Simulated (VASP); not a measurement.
# AgAu3 (Pm-3m) in VASP: a series of runs

Runs on AgAu3. Level: PBEsol+D3(BJ). Tasks: single point.

All numbers are computed with VASP 6.6.1; they aren't measurements. Logs are shortened: lines on timing, memory, paths and dates and some standing lists are left out, and cuts for length are marked.

### Step 1. The cell of the first run

The structure is cubic, space group Pm-3m (No. 221). The conventional cell has a = 4.042 Å, b = 4.042 Å, c = 4.042 Å, α = 90.00°, β = 90.00°, γ = 90.00°. Within 3.8 Å of Ag (site symmetry m-3m) lie 12 Au at 2.86 Å. Within 3.8 Å of Au (site symmetry 4/mmm) lie 4 Ag at 2.86 Å and 8 Au at 2.86 Å.

### Step 2. Single point, PBEsol+D3(BJ)

INCAR

```
SYSTEM = AgAu3
  PREC = Accurate
  ENCUT = 500
  EDIFF = 1E-6
  ISMEAR = 0
  SIGMA = 0.1
  LREAL = .FALSE.
  LASPH = .TRUE.
  NELM = 120
  ALGO = Normal
  ISIF = 2
  LWAVE = .FALSE.
  LCHARG = .TRUE.
  GGA = PS
  IVDW = 12
  LELF = .TRUE.
  LVHAR = .TRUE.
  NBANDS = 30
  GGA_COMPAT = .FALSE.
```

KPOINTS

```
regular mesh
0
G
  5 5 5
  0 0 0
```

POSCAR

```
AgAu3
1.0
    4.0421423464      0.0000000000      0.0000000000
    0.0000000000      4.0421423464      0.0000000000
    0.0000000000      0.0000000000      4.0421423464
Ag Au
1 3
Direct
    0.0000000000      0.0000000000      0.0000000000
    0.0000000000      0.5000000000      0.5000000000
    0.5000000000      0.0000000000      0.5000000000
    0.5000000000      0.5000000000      0.0000000000
```

Potentials or basis: VASP PAW PBE potentials, release 64 (Ag, Au).

The run is started by

```bash
$ cat potpaw_PBE.64/Ag/POTCAR potpaw_PBE.64/Au/POTCAR > POTCAR
$ mpirun -np 1 vasp_std > vasp.out
```

OUTCAR:

```text
SYSTEM = AgAu3
   PREC = Accurate
   ENCUT = 500
   EDIFF = 1E-6
   ISMEAR = 0
   LREAL = .FALSE.
   LASPH = .TRUE.
   NELM = 120
   ISIF = 2
   GGA = PS
   IVDW = 12
 IVDW          = 12

 ion  position               nearest neighbor table
   1  0.000  0.000  0.000-   2 2.86   3 2.86   4 2.86   2 2.86   3 2.86   2 2.86   4 2.86   2 2.86
                             3 2.86   4 2.86   3 2.86   4 2.86
   2  0.000  0.500  0.500-   1 2.86   3 2.86   4 2.86   1 2.86   4 2.86   1 2.86   3 2.86   1 2.86
                             3 2.86   4 2.86   4 2.86   3 2.86
   3  0.500  0.000  0.500-   1 2.86   2 2.86   4 2.86   1 2.86   4 2.86   2 2.86   4 2.86   4 2.86
                             1 2.86   2 2.86   1 2.86   2 2.86
   4  0.500  0.500  0.000-   1 2.86   2 2.86   3 2.86   2 2.86   3 2.86   1 2.86   3 2.86   3 2.86
                             1 2.86   2 2.86   2 2.86   1 2.86

  LATTYP: Found a simple cubic cell.
 ALAT       =     4.0421423464

  Lattice vectors:

 A1 = (   4.0421423464,   0.0000000000,   0.0000000000)
 A2 = (   0.0000000000,   4.0421423464,   0.0000000000)
 A3 = (   0.0000000000,   0.0000000000,   4.0421423464)

Analysis of symmetry for initial positions (statically):
=====================================================================
 Subroutine PRICEL returns:
 Original cell was already a primitive cell.

 Routine SETGRP: Setting up the symmetry group for a
 simple cubic supercell.

 Subroutine GETGRP returns: Found 48 space group operations
 (whereof 48 operations were pure point group operations)
 out of a pool of 48 trial point group operations.

The static configuration has the point symmetry O_h .

Analysis of symmetry for dynamics (positions and initial velocities):
=====================================================================
 Subroutine PRICEL returns:
 Original cell was already a primitive cell.

 Routine SETGRP: Setting up the symmetry group for a
 simple cubic supercell.

 Subroutine GETGRP returns: Found 48 space group operations
 (whereof 48 operations were pure point group operations)
 out of a pool of 48 trial point group operations.

The dynamic configuration has the point symmetry O_h .

 Subroutine INISYM returns: Found 48 space group operations
 (whereof 48 operations are pure point group operations),
 and found     1 'primitive' translations

----------------------------------------------------------------------------------------

                                     Primitive cell

  volume of cell :      66.0442

  direct lattice vectors                    reciprocal lattice vectors
     4.042142346  0.000000000  0.000000000     0.247393564  0.000000000  0.000000000
     0.000000000  4.042142346  0.000000000     0.000000000  0.247393564  0.000000000
     0.000000000  0.000000000  4.042142346     0.000000000  0.000000000  0.247393564

  length of vectors
     4.042142346  4.042142346  4.042142346     0.247393564  0.247393564  0.247393564

  position of ions in fractional coordinates (direct lattice)
     0.000000000  0.000000000  0.000000000
     0.000000000  0.500000000  0.500000000
     0.500000000  0.000000000  0.500000000
     0.500000000  0.500000000  0.000000000

  ion indices of the primitive-cell ions
   primitive index   ion index
                 1           1
                 2           2
                 3           3
                 4           4

----------------------------------------------------------------------------------------

 KPOINTS: regular mesh

Automatic generation of k-mesh.
 Grid dimensions read from file:
 generate k-points for:    5    5    5

 Generating k-lattice:

  Cartesian coordinates                     Fractional coordinates (reciprocal lattice)
     0.049478713  0.000000000  0.000000000     0.200000000  0.000000000  0.000000000
     0.000000000  0.049478713  0.000000000     0.000000000  0.200000000  0.000000000
     0.000000000  0.000000000  0.049478713     0.000000000  0.000000000  0.200000000

  Length of vectors
     0.049478713  0.049478713  0.049478713

  Shift w.r.t. Gamma in fractional coordinates (k-lattice)
     0.000000000  0.000000000  0.000000000

 Subroutine IBZKPT returns following result:
 ===========================================

 Found     10 irreducible k-points:

 Following reciprocal coordinates:
            Coordinates               Weight
  0.000000  0.000000  0.000000      1.000000
  0.200000  0.000000  0.000000      6.000000
  0.400000  0.000000  0.000000      6.000000
  0.200000  0.200000  0.000000     12.000000
  0.400000  0.200000  0.000000     24.000000
  0.400000  0.400000  0.000000     12.000000
  0.200000  0.200000  0.200000      8.000000
  0.400000  0.200000  0.200000     24.000000
  0.400000  0.400000  0.200000     24.000000
  0.400000  0.400000  0.400000      8.000000
   k-points           NKPTS =     10   k-points in BZ     NKDIM =     10   number of bands    NBANDS=     30
   number of dos      NEDOS =    301   number of ions     NIONS =      4
   total plane-waves  NPLWV =  27000
   dimension x,y,z NGX =    30 NGY =   30 NGZ =   30
   dimension x,y,z NGXF=    60 NGYF=   60 NGZF=   60
   ions per type =               1   3
   NGX,Y,Z   is equivalent  to a cutoff of  12.34, 12.34, 12.34 a.u.
   NGXF,Y,Z  is equivalent  to a cutoff of  24.68, 24.68, 24.68 a.u.
 SYSTEM =  AgAu3
   PREC   = accura    normal or accurate (medium, high low for compatibility)
   ISTART =      0    job   : 0-new  1-cont  2-samecut
   ICHARG =      2    charge: 1-file 2-atom 10-const
   ISPIN  =      1    spin polarized calculation?
   LNONCOLLINEAR =      F non collinear calculations
   LSORBIT =      F    spin-orbit coupling
   LASPH  =      T    aspherical Exc in radial PAW
   ENCUT  =  500.0 eV  36.75 Ry    6.06 a.u.   7.37  7.37  7.37*2*pi/ulx,y,z
   NELM   =    120;   NELMIN=  2; NELMDL= -5     # of ELM steps
   EDIFF  = 0.1E-05   stopping-criterion for ELM
   LREAL  =      F    real-space projection
   EDIFFG = 0.1E-04   stopping-criterion for IOM
   NSW    =      0    number of steps for IOM
   IBRION =     -1    ionic relax: 0-MD 1-quasi-New 2-CG
   NFREE  =      0    steps in history (QN), initial steepest desc. (CG)
   ISIF   =      2    stress and relaxation
   ISYM   =      2    0-nonsym 1-usesym 2-fastsym
   POTIM  = 0.5000    time-step for ionic-motion
   TEBEG  =    0.0;   TEEND  =   0.0 temperature during run
   PSTRESS=    0.0 pullay stress
   NELECT =      44.0000    total number of electrons
   NUPDOWN=      -1.0000    fix difference up-down
   EMIN   =  10.00;   EMAX   =-10.00  energy-range for DOS
   EFERMI =   0.00;   METHOD = LEGACY
   ISMEAR =     0;   SIGMA  =   0.10  broadening in eV -4-tet -1-fermi 0-gaus
   EFERMI_NEDOS =   21; number of points for ismear=-14 and -15
   IALGO  =     38    algorithm
   IMIX   =      4    mixing-type and parameters
     AMIX     =   0.40;   BMIX     =  1.00
     AMIX_MAG =   1.60;   BMIX_MAG =  1.00
  volume/ion in A,a.u.               =      16.51       111.42
  Fermi-wavevector in a.u.,A,eV,Ry     =   1.429818  2.701964 27.815475  2.044380
  Thomas-Fermi vector in A             =   2.549731
   LORBIT       =      0    0 simple, 1 ext, 2 COOP (PROOUT), +10 PAW based schemes
   GGA     = PS    functional components
   LHFCALC =     F    Hartree Fock is set to
   AEXX    =    0.0000 exact exchange contribution
   IVDW    =    12    specifies the selected vdW correction
   LEPSILON=     F    determine dielectric tensor
   LRPA    =     F    only Hartree local field effects (RPA)
 non-spin polarized calculation
 Gauss-broadening in eV      SIGMA  =   0.10
  energy-cutoff  :      500.00
  volume of cell :       66.04
 maximum number of plane-waves:      1743
 NGX is ok and might be reduce to    30
   NGX = 15   NGY = 15   NGZ = 15

 number of electron      43.9999990 magnetization

 Free energy of the ion-electron system (eV)
  ---------------------------------------------------
  ext. energy  EPLUGINS =         0.00000000
  ---------------------------------------------------
  free energy    TOTEN  =       -15.11379794 eV

  energy without entropy =      -15.09396572  energy(sigma->0) =      -15.10388183

 E-fermi :   9.4331     XC(G=0): -12.9567

 val. band max:        9.4201655298   @ k =   0.4000   0.4000   0.4000
 cond. band min:       9.5518753018   @ k =   0.4000   0.4000   0.4000
 fundamental gap:      0.1317097720
 Fermi energy:         9.4331161037

 k-point     1 :       0.0000    0.0000    0.0000
  band No.  band energies     occupation
      1      -0.2528      2.00000
      2       2.3399      2.00000
      3       2.3892      2.00000
      4       2.3892      2.00000
      5       2.6536      2.00000
      6       2.6536      2.00000
[... 22 lines left out ...]
     29      19.6972      0.00000
     30      19.6972      0.00000

 k-point     2 :       0.2000    0.0000    0.0000
  band No.  band energies     occupation
      1       0.2059      2.00000
      2       2.5310      2.00000
      3       2.6322      2.00000
      4       2.6930      2.00000
      5       2.8190      2.00000
      6       2.9101      2.00000
[... 22 lines left out ...]
     29      19.0002      0.00000
     30      19.1468      0.00000

 k-point     3 :       0.4000    0.0000    0.0000
  band No.  band energies     occupation
      1       1.4015      2.00000
      2       2.6416      2.00000
      3       3.2214      2.00000
      4       3.2693      2.00000
      5       3.3473      2.00000
      6       3.6699      2.00000
[... 22 lines left out ...]
     29      18.5096      0.00000
     30      19.2607      0.00000

 k-point     4 :       0.2000    0.2000    0.0000
  band No.  band energies     occupation
      1       0.6344      2.00000
      2       2.7988      2.00000
      3       2.8227      2.00000
      4       2.8504      2.00000
      5       3.0420      2.00000
      6       3.0709      2.00000
[... 154 lines left out ...]
     29      20.4123      0.00000
     30      20.4900      0.00000

 k-point     9 :       0.4000    0.4000    0.2000
  band No.  band energies     occupation
      1       2.3014      2.00000
      2       2.7879      2.00000
      3       2.9240      2.00000
      4       3.1328      2.00000
      5       4.1927      2.00000
      6       4.3191      2.00000
[... 22 lines left out ...]
     29      21.3752      0.00000
     30      22.8816      0.00000

 k-point    10 :       0.4000    0.4000    0.4000
  band No.  band energies     occupation
      1       2.1095      2.00000
      2       2.3460      2.00000
      3       2.3460      2.00000
      4       2.6624      2.00000
      5       4.4941      2.00000
      6       4.4941      2.00000
[... 22 lines left out ...]
     29      23.9049      0.00000
     30      23.9706      0.00000

------------------------ aborting loop because EDIFF is reached ----------------------------------------

 Edisp (eV)   -2.51586

 E8    (eV) :    -1.6930

  FORCE on cell =-STRESS in cart. coord.  units (eV):
  Direction    XX          YY          ZZ          XY          YZ          ZX
  --------------------------------------------------------------------------------------
  -------------------------------------------------------------------------------------
  Total      -0.78377    -0.78377    -0.78377     0.00000     0.00000     0.00000
  in kB     -19.01358   -19.01358   -19.01358     0.00000     0.00000     0.00000
  external pressure =      -19.01 kB  Pullay stress =        0.00 kB

 VOLUME and BASIS-vectors are now :
 -----------------------------------------------------------------------------
  energy-cutoff  :      500.00
  volume of cell :       66.04
      direct lattice vectors                 reciprocal lattice vectors
     4.042142346  0.000000000  0.000000000     0.247393564  0.000000000  0.000000000
     0.000000000  4.042142346  0.000000000     0.000000000  0.247393564  0.000000000
     0.000000000  0.000000000  4.042142346     0.000000000  0.000000000  0.247393564

 POSITION                                       TOTAL-FORCE (eV/Angst)
 -----------------------------------------------------------------------------------
      0.00000      0.00000      0.00000         0.000000      0.000000      0.000000
      0.00000      2.02107      2.02107         0.000000      0.000000      0.000000
      2.02107      0.00000      2.02107         0.000000      0.000000      0.000000
      2.02107      2.02107      0.00000         0.000000      0.000000      0.000000
 -----------------------------------------------------------------------------------
    total drift:                                0.000000      0.000000     -0.000000

  FREE ENERGIE OF THE ION-ELECTRON SYSTEM (eV)
  ---------------------------------------------------
  free  energy   TOTEN  =       -17.6296552458 eV

  energy  without entropy=      -17.6098230239  energy(sigma->0) =      -17.61973913
```

Wall time 31 s (1 thread of Intel Xeon (Emerald Rapids), shared host); peak memory 0.18 GiB.

What came out:

| Property | Result |
| --- | --- |
| Free energy | -17.6297 eV |
| Pressure | -1.9 GPa |
| Band gap on the k mesh | zero (bands 22 and 23 overlap by 1.23 eV) |
| Dispersion energy per atom | -0.629 eV |

Levels at points of the mesh, in eV from the Fermi level:
| k point | band 20 | band 21 | band 22 | band 23 | band 24 | band 25 |
| --- | --- | --- | --- | --- | --- | --- |
| (0.00, 0.00, 0.00) | -1.53 | -1.53 | 1.12 | 1.12 | 1.12 | 5.82 |

Caveat: three body term missing; the PAW data sets were made with another functional, which shifts forces and pressure a little; spin-orbit coupling is left out, which moves the levels of the heavy elements.

### Step 3. Single point, PBEsol+D3(BJ)

This run uses another cell than the first one, of 32.11 Å³/atom.

INCAR

```
PREC     = Accurate       # precision mode
ENCUT    = 500            # plane-wave cutoff, eV
EDIFF    = 1E-6           # SCF threshold, eV
ISMEAR   = 0              # smearing method
SIGMA    = 0.1            # smearing width, eV
LREAL    = F              # projectors in reciprocal space
LASPH    = T              # aspherical terms in the spheres
NELM     = 120            # most SCF steps
ALGO     = Normal         # electronic algorithm
ISIF     = 2              # what is computed and relaxed
LWAVE    = F              # write WAVECAR
LCHARG   = F              # write CHGCAR
GGA      = PS             # functional
IVDW     = 12             # dispersion correction
NBANDS   = 30             # bands
GGA_COMPAT= F
```

KPOINTS

```
regular mesh
0
Gamma
  4 4 4
```

POSCAR

```
AgAu3
1.0
    5.0452842685      0.0000000000      0.0000000000
    0.0000000000      5.0452842685      0.0000000000
    0.0000000000      0.0000000000      5.0452842685
Ag Au
1 3
Direct
    0.0000000000      0.0000000000      0.0000000000
    0.5000000000      0.0000000000      0.0000000000
    0.0000000000      0.0000000000      0.5000000000
    0.0000000000      0.5000000000      0.0000000000
```

Potentials or basis: VASP PAW PBE potentials, release 64 (Ag, Au).

The run is started by

```bash
$ cat potpaw_PBE.64/Ag/POTCAR potpaw_PBE.64/Au/POTCAR > POTCAR
$ mpirun -np 1 vasp_std > vasp.out
```

Run time: 38 s. Hardware: 1 thread of Intel Xeon 8481C, shared host; peak memory 0.25 GiB.

The run converged. Its results:

```yaml
Free_energy: -11.2130 eV
Pressure: -1.1 GPa
Band_gap_on_the_k_mesh: zero (bands 22 and 23 overlap by 2.67 eV)
Dispersion_energy_per_atom: -0.312 eV
```

Levels at points of the mesh, in eV from the Fermi level:
```csv
k point,band 18,band 19,band 20,band 21,band 22,band 23,band 24,band 25,band 26,band 27
"(0.00, 0.00, 0.00)",-1.67,-1.55,-0.82,-0.82,1.93,1.93,1.93,3.10,3.10,7.22
"(0.50, 0.00, 0.00)",-1.83,-1.75,-1.75,-1.68,-0.88,3.21,3.29,3.29,6.08,6.59
"(0.50, 0.50, 0.00)",-1.85,-1.75,-1.75,-1.46,-0.74,-0.74,2.68,4.95,5.43,6.94
"(0.50, 0.50, 0.50)",-1.86,-1.72,-1.72,-1.72,0.05,0.05,0.05,3.02,3.02,3.02
```

Caveat: three body term missing; the PAW data sets were made with another functional, which shifts forces and pressure a little; spin-orbit coupling is left out, which moves the levels of the heavy elements.

(Part 1 of 2 ends here.)

The gap in the log of VASP goes by the Fermi energy; the results here count the filled bands.